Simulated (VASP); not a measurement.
VASP runs on SnTe share one base input (PBE GGA, plane waves, VASP's PBE PAW potentials (set 64)) and change the settings named in each case.

**INCAR**
```
ALGO = Normal
EDIFF = 1E-6
ENCUT = 300
GGA = PE
ISIF = 2
ISMEAR = -1
LASPH = T
LCHARG = F
LMAXMIX = 4
LREAL = F
LWAVE = F
NELM = 100
PREC = Accurate
SIGMA = 0.1
SYSTEM = SnTe
```

KPOINTS:
```
Regular mesh
0
Gamma
 8 8 1
0 0 0
```

File POSCAR:
```
SnTe
1
    4.7547390000     0.0000000000     0.0000000000
   -2.3773700000     4.1177250000     0.0000000000
    0.0000000000     0.0000000000    14.0000000000
Sn Te
1 1
Direct
  0.6666670000   0.3333330000   0.5000000000
  0.3333330000   0.6666670000   0.5000000000
```

POTCAR, in this order: Sn_d Te (PBE.64 set). Program: vasp_std.

| change | E(σ→0) (eV/atom) | gap on the mesh (eV) | −TS (eV) |
|---|---|---|---|
| base run | -2.9923 | 0.00 | -0.0591 |
| GGA = PS | -3.3102 | 0.00 | -0.0592 |
| GGA_COMPAT = .FALSE., LNONCOLLINEAR = .TRUE., LSORBIT = .TRUE., MAGMOM = 0.0 0.0 0.0 0.0 0.0 0.0, program vasp_ncl | -3.0789 | 0.00 | -0.0566 |
| KPOINTS 6×6×1 Γ-centred mesh | -2.9634 | 0.21 | -0.0743 |
The 0.21 eV gap on the 6×6×1 mesh is an artefact of coarse sampling: the denser 8×8×1 mesh finds a metal. The energy isn't converged with the k-mesh either.

Energies of different potentials or functionals have different zeros.  The cell holds a wide vacuum, so values per volume refer to the whole cell. Unless said otherwise, spin-orbit coupling is left out, though it shifts the bands of the heavy elements here.

Left out are runs that ran out of time, are held back, or changed the cell or the kind of run, fixed moments of cells without a moment, rows past the twelfth, gaps on odd meshes, pressures of charged cells and columns that move by less than the noise.

The cell is a hypothetical flat honeycomb sheet of SnTe with vacuum, unrelaxed and held flat by symmetry. It isn't the rock-salt crystal or the known layered form of SnTe.
